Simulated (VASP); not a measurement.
OSZICAR of a VASP run for the elastic constants of AlB$_{2}$ (AlB2 type) by finite differences (IBRION = 6), with atoms displaced and the cell strained in turn:

**OSZICAR**
```
...
DAV:   5    -0.215742281706E+02   -0.77604E-04   -0.75939E-05  5784   0.121E-01    0.126E-03
DAV:   6    -0.215742142882E+02    0.13882E-04   -0.11699E-05  6176   0.486E-02    0.684E-04
DAV:   7    -0.215742214605E+02   -0.71723E-05   -0.50976E-07  6960   0.102E-02    0.306E-04
DAV:   8    -0.215742205306E+02    0.92990E-06   -0.52326E-08  3720   0.287E-03    0.146E-04
DAV:   9    -0.215742216749E+02   -0.11443E-05   -0.10938E-08  3144   0.132E-03    0.411E-05
DAV:  10    -0.215742214525E+02    0.22238E-06   -0.17361E-09  2848   0.583E-04    0.286E-05
DAV:  11    -0.215742217737E+02   -0.32122E-06   -0.91493E-10  2712   0.358E-04    0.870E-06
DAV:  12    -0.215742217740E+02   -0.25659E-09   -0.14036E-10  2576   0.156E-04
  12 F= -.21574222E+02 E0= -.21574152E+02  d E =-.209917E-03
       N       E                     dE             d eps       ncg     rms          rms(c)
DAV:   1    -0.215756905155E+02   -0.14687E-02   -0.31334E-01  7128   0.378E+00    0.329E-01
DAV:   2    -0.215747104698E+02    0.98005E-03   -0.26525E-03  5992   0.517E-01    0.199E-01
DAV:   3    -0.215740904777E+02    0.61999E-03   -0.96377E-04  6384   0.358E-01    0.889E-03
DAV:   4    -0.215742132161E+02   -0.12274E-03   -0.18111E-04  6272   0.181E-01    0.744E-03
DAV:   5    -0.215742155339E+02   -0.23178E-05   -0.21393E-05  6072   0.651E-02    0.357E-03
DAV:   6    -0.215742208070E+02   -0.52731E-05   -0.83516E-06  6664   0.394E-02    0.770E-04
DAV:   7    -0.215742217566E+02   -0.94959E-06   -0.59372E-07  6504   0.114E-02    0.202E-04
DAV:   8    -0.215742217630E+02   -0.64445E-08   -0.27103E-08  3232   0.216E-03
  13 F= -.21574222E+02 E0= -.21574152E+02  d E =-.209898E-03
       N       E                     dE             d eps       ncg     rms          rms(c)
DAV:   1    -0.215745304176E+02   -0.30866E-03   -0.16373E-01  4360   0.322E+00    0.157E-01
DAV:   2    -0.215743904328E+02    0.13998E-03   -0.17811E-03  4112   0.448E-01    0.991E-02
DAV:   3    -0.215742139533E+02    0.17648E-03   -0.29957E-04  4224   0.194E-01    0.625E-03
DAV:   4    -0.215742036134E+02    0.10340E-04   -0.95260E-05  3928   0.123E-01    0.417E-03
DAV:   5    -0.215742437110E+02   -0.40098E-04   -0.33028E-05  3456   0.752E-02    0.120E-03
DAV:   6    -0.215742248174E+02    0.18894E-04   -0.11581E-05  3520   0.463E-02    0.507E-04
DAV:   7    -0.215742359537E+02   -0.11136E-04   -0.12540E-06  3728   0.156E-02    0.342E-04
DAV:   8    -0.215742332878E+02    0.26659E-05   -0.10244E-07  2560   0.426E-03    0.195E-04
DAV:   9    -0.215742348728E+02   -0.15850E-05   -0.28322E-08  1752   0.241E-03    0.527E-05
DAV:  10    -0.215742343238E+02    0.54894E-06   -0.41737E-09  1776   0.914E-04    0.215E-05
DAV:  11    -0.215742342822E+02    0.41643E-07   -0.68425E-10  1664   0.343E-04
  14 F= -.21574234E+02 E0= -.21574284E+02  d E =0.150400E-03
       N       E                     dE             d eps       ncg     rms          rms(c)
DAV:   1    -0.215740627869E+02    0.17154E-03   -0.75141E-02  2944   0.244E+00    0.621E-02
DAV:   2    -0.215742158281E+02   -0.15304E-03   -0.13378E-03  4768   0.368E-01    0.444E-02
DAV:   3    -0.215742029147E+02    0.12913E-04   -0.82253E-05  3368   0.926E-02    0.103E-02
DAV:   4    -0.215742295609E+02   -0.26646E-04   -0.56105E-05  4320   0.659E-02    0.470E-03
DAV:   5    -0.215742325199E+02   -0.29590E-05   -0.15859E-06  3664   0.125E-02    0.389E-03
DAV:   6    -0.215742332081E+02   -0.68816E-06   -0.79042E-07  3432   0.134E-02    0.961E-04
DAV:   7    -0.215742341243E+02   -0.91627E-06   -0.15006E-06  3664   0.135E-02    0.565E-04
DAV:   8    -0.215742341980E+02   -0.73650E-07   -0.39991E-08  2056   0.242E-03
  15 F= -.21574234E+02 E0= -.21574284E+02  d E =0.150423E-03
       N       E                     dE             d eps       ncg     rms          rms(c)
DAV:   1    -0.215736934280E+02    0.54070E-03   -0.62603E-02  1456   0.222E+00    0.564E-02
DAV:   2    -0.215738097577E+02   -0.11633E-03   -0.16216E-03  2104   0.416E-01    0.370E-02
DAV:   3    -0.215737893995E+02    0.20358E-04   -0.11236E-04  1608   0.910E-02    0.109E-02
DAV:   4    -0.215737904582E+02   -0.10586E-05   -0.34888E-05  2024   0.574E-02    0.456E-03
DAV:   5    -0.215737934482E+02   -0.29900E-05   -0.13392E-05  1800   0.402E-02    0.110E-03
DAV:   6    -0.215737943929E+02   -0.94470E-06   -0.78714E-06  1728   0.283E-02    0.822E-04
DAV:   7    -0.215737962246E+02   -0.18318E-05   -0.11516E-06  1568   0.117E-02    0.415E-04
DAV:   8    -0.215737960734E+02    0.15121E-06   -0.18003E-07  1296   0.483E-03    0.680E-05
DAV:   9    -0.215737960740E+02   -0.55218E-09   -0.14112E-08   728   0.146E-03
  16 F= -.21573796E+02 E0= -.21573846E+02  d E =0.150327E-03
       N       E                     dE             d eps       ncg     rms          rms(c)
DAV:   1    -0.215736077027E+02    0.18837E-03   -0.14692E-01  1552   0.334E+00    0.932E-02
DAV:   2    -0.215738294289E+02   -0.22173E-03   -0.38177E-03  1848   0.643E-01    0.606E-02
DAV:   3    -0.215737629458E+02    0.66483E-04   -0.45991E-04  1728   0.175E-01    0.142E-02
DAV:   4    -0.215737886511E+02   -0.25705E-04   -0.57974E-05  1704   0.790E-02    0.807E-03
DAV:   5    -0.215737935703E+02   -0.49192E-05   -0.58434E-06  1808   0.303E-02    0.355E-03
DAV:   6    -0.215737946755E+02   -0.11052E-05   -0.42209E-06  1728   0.239E-02    0.137E-03
DAV:   7    -0.215737955984E+02   -0.92286E-06   -0.26428E-06  1704   0.196E-02    0.797E-04
DAV:   8    -0.215737960955E+02   -0.49716E-06   -0.34969E-07  1496   0.702E-03    0.772E-05
DAV:   9    -0.215737960877E+02    0.78463E-08   -0.14699E-08   704   0.165E-03
  17 F= -.21573796E+02 E0= -.21573846E+02  d E =0.150330E-03
       N       E                     dE             d eps       ncg     rms          rms(c)
DAV:   1    -0.215725393878E+02    0.12567E-02   -0.25628E-01  4984   0.461E+00    0.118E-01
DAV:   2    -0.215724779713E+02    0.61417E-04   -0.29503E-03  8776   0.560E-01    0.689E-02
DAV:   3    -0.215722315702E+02    0.24640E-03   -0.70381E-04  5656   0.243E-01    0.119E-02
DAV:   4    -0.215722843891E+02   -0.52819E-04   -0.20108E-04  6520   0.160E-01    0.973E-03
DAV:   5    -0.215723433133E+02   -0.58924E-04   -0.28928E-05  6048   0.632E-02    0.370E-03
DAV:   6    -0.215723427687E+02    0.54460E-06   -0.74325E-06  7336   0.264E-02    0.953E-04
DAV:   7    -0.215723421427E+02    0.62599E-06   -0.12244E-06  6408   0.117E-02    0.481E-04
DAV:   8    -0.215723420866E+02    0.56114E-07   -0.18517E-07  3720   0.482E-03
  18 F= -.21572342E+02 E0= -.21572403E+02  d E =0.181397E-03
       N       E                     dE             d eps       ncg     rms          rms(c)
DAV:   1    -0.215736595308E+02   -0.13174E-02   -0.51739E-01  4896   0.643E+00    0.225E-01
DAV:   2    -0.215727224028E+02    0.93713E-03   -0.49275E-03  7552   0.693E-01    0.126E-01
DAV:   3    -0.215719479316E+02    0.77447E-03   -0.22199E-03  5680   0.438E-01    0.196E-02
DAV:   4    -0.215721890335E+02   -0.24110E-03   -0.59444E-04  5952   0.275E-01    0.164E-02
DAV:   5    -0.215723334025E+02   -0.14437E-03   -0.45083E-05  6560   0.778E-02    0.746E-03
DAV:   6    -0.215723425757E+02   -0.91732E-05   -0.16004E-05  5608   0.471E-02    0.181E-03
DAV:   7    -0.215723420779E+02    0.49778E-06   -0.19601E-06  6856   0.150E-02    0.461E-04
DAV:   8    -0.215723420804E+02   -0.24327E-08   -0.20570E-07  4872   0.557E-03
  19 F= -.21572342E+02 E0= -.21572403E+02  d E =0.181388E-03
       N       E                     dE             d eps       ncg     rms          rms(c)
DAV:   1    -0.215746356997E+02   -0.22936E-02   -0.41829E-01  1920   0.602E+00    0.123E-01
DAV:   2    -0.215744152242E+02    0.22048E-03   -0.34924E-03  3360   0.613E-01    0.726E-02
DAV:   3    -0.215737260542E+02    0.68917E-03   -0.10710E-03  2416   0.295E-01    0.162E-02
DAV:   4    -0.215736421264E+02    0.83928E-04   -0.55592E-04  2584   0.259E-01    0.106E-02
DAV:   5    -0.215739330387E+02   -0.29091E-03   -0.21350E-04  2400   0.175E-01    0.345E-03
DAV:   6    -0.215738962034E+02    0.36835E-04   -0.23172E-05  2752   0.485E-02    0.173E-03
DAV:   7    -0.215739174635E+02   -0.21260E-04   -0.29073E-06  2544   0.172E-02    0.533E-04
DAV:   8    -0.215739062395E+02    0.11224E-04   -0.55084E-07  2288   0.840E-03    0.176E-04
DAV:   9    -0.215739080897E+02   -0.18502E-05   -0.68078E-08  1224   0.312E-03    0.781E-05
DAV:  10    -0.215739078536E+02    0.23607E-06   -0.72061E-09  1096   0.105E-03    0.437E-05
DAV:  11    -0.215739070093E+02    0.84432E-06   -0.49328E-09  1016   0.804E-04    0.115E-05
DAV:  12    -0.215739071279E+02   -0.11865E-06   -0.94933E-10   992   0.379E-04    0.722E-06
DAV:  13    -0.215739071832E+02   -0.55322E-07   -0.89392E-11  1008   0.115E-04
  20 F= -.21573907E+02 E0= -.21573959E+02  d E =0.155855E-03
       N       E                     dE             d eps       ncg     rms          rms(c)
DAV:   1    -0.215747458261E+02   -0.83870E-03   -0.71886E-01  1944   0.751E+00    0.167E-01
DAV:   2    -0.215740309919E+02    0.71483E-03   -0.69621E-03  2912   0.850E-01    0.880E-02
DAV:   3    -0.215736071536E+02    0.42384E-03   -0.18970E-03  2424   0.378E-01    0.201E-02
DAV:   4    -0.215737409417E+02   -0.13379E-03   -0.47068E-04  2720   0.224E-01    0.106E-02
DAV:   5    -0.215738939584E+02   -0.15302E-03   -0.12383E-04  2528   0.129E-01    0.652E-03
DAV:   6    -0.215739057969E+02   -0.11838E-04   -0.23304E-05  2632   0.466E-02    0.221E-03
DAV:   7    -0.215739067987E+02   -0.10018E-05   -0.25074E-06  2736   0.148E-02    0.909E-04
DAV:   8    -0.215739071055E+02   -0.30680E-06   -0.77695E-07  2216   0.104E-02    0.569E-04
DAV:   9    -0.215739071474E+02   -0.41837E-07   -0.25071E-07  1664   0.542E-03
  21 F= -.21573907E+02 E0= -.21573959E+02  d E =0.155852E-03
```

**Question.** Which electronic solver shows in the log?

**Answer.** It is blocked Davidson (ALGO = Normal, or the opening steps of other solvers). The INCAR had ALGO = Normal.

**Question.** Can the final energy be trusted as converged?

**Answer.** Electronically, yes: the calculation finished and met its thresholds. But the last energy is that of a cell with one atom displaced, not of the relaxed crystal. It stopped with EDIFF = 1E-7, NELM = 100 (r2SCAN meta-GGA, plane waves, VASP's PBE PAW potentials (set 64)).

The compound is AlB2 in the AlB2 type structure. It was relaxed first. The electron count is odd and the run is not spin-polarised, which forces a metal.
